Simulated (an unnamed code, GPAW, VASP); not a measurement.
Code comparison for PbF2 (Fm-3m, 3 atoms in the cell)

Self-consistent single point.

```
CELL_PARAMETERS angstrom
      0.00000     2.97000     2.97000
      2.97000     0.00000     2.97000
      2.97000     2.97000     0.00000
ATOMIC_POSITIONS crystal
  Pb 0.00000 0.00000 0.00000
  F  0.25000 0.25000 0.25000
  F  0.75000 0.75000 0.75000
```

All programs got the same cell, k-point mesh and kind of occupations (in the unnamed code's words: kpoints.mp_grid.grid = 7 7 7; scf.occupations.method = fermi_dirac; scf.occupations.width = 0.0015 Ry); potentials, basis and cutoffs are each program's usual ones.

| code | model | pressure (GPa) | gap on the mesh (eV) | cutoff |
|---|---|---|---|---|
| VASP | PBE, VASP's PBE PAW potentials (set 64) | -4.96 | 4.478 | 400 eV |
| GPAW | PBE, GPAW PAW datasets PBE (gpaw-data 1.0.1) | – | 4.396 | 950 eV |
| unnamed code | PBE, default PAW files | 1.72 | 4.465 | default |

A dash marks a value that a program does not give, or that is left out as unsure.

Gaps are read on the mesh.

The spread over the programs that give each value: gap on the mesh within 0.082 eV.

The starting cell has typed, rounded lattice constants, without a prior relaxation at this level. On the unnamed code's run: Spin-orbit coupling is off.

### Question
Why do the programs differ, and what cannot be compared?

### Answer
Differences of this kind can come from the potentials, where these differ, and from what each basis and cutoff leave unconverged. The zero of total energies and Fermi levels follows the potentials and each program's conventions, so they are not compared here. The unnamed code's pressure is given at a fixed set of plane waves, as the other plane-wave codes print theirs; with its correction for the finite basis it is 2.19 GPa (the shift of 0.46 GPa shows how far the cutoff is from converged). The unnamed code's smearing width was typed in Ry to four decimals, so it matches the others to a few per cent. The pressure of GPAW is left out: its cutoff lies under the one at which its stress was checked.

VASP's negative pressure most likely comes from a large Pulay error in its stress at this cutoff, so it cannot be compared with the unnamed code's pressure as a difference between programs or potentials; no cutoff test was made.

Left out of this page: Quantum ESPRESSO, ABINIT, CP2K, FLEUR and SIESTA (not drawn, or without a comparable value); Elk (unsound by tests on forces, stress, charge or solver warnings).

The unnamed code is a quantum-chemistry and plane-wave program.

Keys are those of the unnamed code.
